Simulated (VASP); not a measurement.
Calculation: LDA (Ceperley-Alder, Perdew-Zunger), VASP's LDA PAW potentials (set 64) (plane waves; VASP). Each cell was relaxed at this level.

Which of these has an unstable (imaginary) mode at Γ?
(A) BaSrO2, P4/mmm (123)
(B) Cd2TeSe, P-4m2 (115)
(C) Mg3Sb2, P-3m1 (164)
(D) HgTe, F-43m (216)

A, BaSrO2, P4/mmm (123). Its optical Γ-point modes are 100i, 22 (×2), 104 (×2), 170, 238 (×2), 300 cm⁻¹.
